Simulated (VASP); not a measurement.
## BaMg2P2 (space group P-3m1): computed properties

Method: PBEsol GGA, VASP's PBE PAW potentials (set 64) (plane waves; VASP 6.6.1).

| Quantity | Value |
|---|---|
| space group | P-3m1 (164) |
| cell | a = b = 4.3524 Å, c = 7.5226 Å, α = β = 90.00°, γ = 120.00° |
| volume per atom | 24.68 Å^3/atom |
| band gap (over mesh and band path) | 1.04 eV |
| smallest direct gap (over mesh and band path) | 1.66 eV |
| band-edge character without spin-orbit coupling | indirect, Γ to M |
| band gap with spin-orbit coupling | 1.01 eV |
| density | 3.34 g/cm³ |

```cif
data_BaMg2P2
_chemical_formula_sum 'Ba1 Mg2 P2'
_space_group_name_H-M_alt 'P 1'
_space_group_IT_number 1
_cell_length_a 4.35243
_cell_length_b 4.35243
_cell_length_c 7.52257
_cell_angle_alpha 90.000
_cell_angle_beta 90.000
_cell_angle_gamma 120.000
loop_
_space_group_symop_operation_xyz
  'x, y, z'
loop_
_atom_site_label
_atom_site_type_symbol
_atom_site_fract_x
_atom_site_fract_y
_atom_site_fract_z
_atom_site_occupancy
Ba1 Ba 0.00000 0.00000 0.00000 1
Mg1 Mg 0.66667 0.33333 0.37661 1
Mg2 Mg 0.33333 0.66667 0.62339 1
P1 P 0.66667 0.33333 0.72539 1
P2 P 0.33333 0.66667 0.27461 1
```

Unless said otherwise, spin-orbit coupling is left out, though it shifts the bands of the heavy elements here.

The structure comes from a computed database's BaMg2P2 entry (P-3m1); how it stands against other phases isn't given here. It was relaxed first. Symmetry was kept, so distortions that lower it aren't found.
